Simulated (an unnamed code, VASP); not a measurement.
# Two plane-wave programs on CoAsPtS2

```
CELL_PARAMETERS angstrom
3.78154 0.00000 0.00000
1.89077 -7.99197 0.00000
0.00000 0.00000 -5.89179
ATOMIC_POSITIONS crystal
Pt 0.23300 0.64000 0.75000
Pt 0.87300 0.36000 0.25000
Co 0.50600 0.09200 0.75100
Co 0.59800 0.90800 0.25100
As 0.28200 0.54000 0.13300
As 0.82200 0.46000 0.63300
S 0.46600 0.16800 0.35000
S 0.63400 0.83200 0.85000
S 0.16600 0.76800 0.35000
S 0.93400 0.23200 0.85000
```

The cell was built by a generator and needn't be a form met in nature.

Alike in both runs: task single point; functional r2SCAN; k mesh 5 × 5 × 3; no spin polarisation.

|  | VASP | unnamed code |
| --- | --- | --- |
| version | VASP 6.6.1 | unnamed code |
| potentials or method | VASP PAW PBE potentials, release 64 (Pt, Co, As, S) | PAW plane waves |
| plane-wave cutoff (eV) | 520 | 500 |
| occupations | fermi-dirac, width 0.1 eV | fermi-dirac |
| valence electrons in the cell | 72 | 124 |

|  | VASP | unnamed code | unnamed code less VASP |
| --- | --- | --- | --- |
| gap on the k mesh at the Fermi level (eV) | none | none | - |
| pressure (GPa) | -5.1 | -5.0 | +0.05 |
| largest component of the traceless stress (GPa) | 2.68 | 2.69 | +0.007 |
| rms of the force components (eV/Å) | 0.673 | 0.676 | +0.0023 |

Atom by atom the forces differ by 0.009 eV/Å (rms over components). A gap of «none» marks a metal or a gap that the smearing closes. The two sets of potentials don't hold the same shells in valence. The unnamed code warned: «structure_snapped_to_symmetry».

Caveats: the PAW data sets were made with another functional, which shifts forces and pressure a little (VASP); the run has no spin polarisation. With open d or f shells a metallic result of r2SCAN can be an artefact of self-interaction; +U or a hybrid may open a gap. The runs have no spin-orbit coupling, so splittings on Pt are missing.

Run times:

- unnamed code: 36 s of wall time on 1 thread of an Intel Xeon Platinum 8559C (Emerald Rapids), started by `dft run input.yaml --threads 1 --pin off --max-ram 2560MiB --backend cpu --events-out ev --progress --plain --runs-dir out`.

Each time is that of a single run on a shared host, so it is rough. A time includes anything else that the run computed. The unnamed code was a development build.
